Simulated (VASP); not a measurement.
## GaPCl2: single point with PBE+D3(BJ)

The system is GaPCl2, a slab with vacuum.

```
Ga P Cl
1.0
     3.93156    0.00000    0.00000
    -1.96578    3.40483    0.00000
     0.00000    0.00000   33.98667
Ga P Cl
1 1 2
Direct
  0.33333 0.66667 0.48236
  0.66667 0.33333 0.46021
  0.33333 0.66667 0.54551
  0.66667 0.33333 0.39944
```

The cell was built by a generator and needn't be a form met in nature.

| Property | Result |
| --- | --- |
| Program | VASP 6.6.1 |
| Task | single point |
| Functional | PBE |
| Dispersion | D3(BJ) |
| Potentials or basis | VASP PAW PBE potentials, release 64 (Ga_d, P, Cl) |
| Cutoff | 520 eV |
| k mesh | 9 × 9 × 1 |
| Occupations | gaussian, width 0.02 eV |
| Spin | no spin polarisation |
| Dipole correction | yes |
| Further INCAR settings | ALGO = Fast; EDIFF = 1e-06; NBANDS = 24 |

```yaml
Largest_force: 0.104 eV/Å
Band_gap_on_the_k_mesh: 1.57 eV, direct
Dispersion_energy_per_atom: -0.169 eV
Ionisation_potential_of_the_upper_face: 7.18 eV
```

Forces on the atoms (eV/Å):
```
Ga   0.000  0.000  0.034
P    0.000  0.000 -0.104
Cl   0.000  0.000 -0.031
Cl   0.000  0.000  0.101
```

Levels at points of the mesh, in eV from the valence-band top:
| k point | band 13 | band 14 | band 15 | band 16 | band 17 | band 18 | band 19 | band 20 |
| --- | --- | --- | --- | --- | --- | --- | --- | --- |
| (0.00, 0.00, 0.00) | -1.10 | -1.10 | 0.00 | 0.00 | 1.57 | 2.42 | 4.69 | 4.69 |

It took 2.2 min on 1 thread of Intel(R) Xeon(R) 6975P-C (Granite Rapids) (shared host), peak memory 0.56 GiB.

As with any semilocal functional, this PBE gap is likely too small.
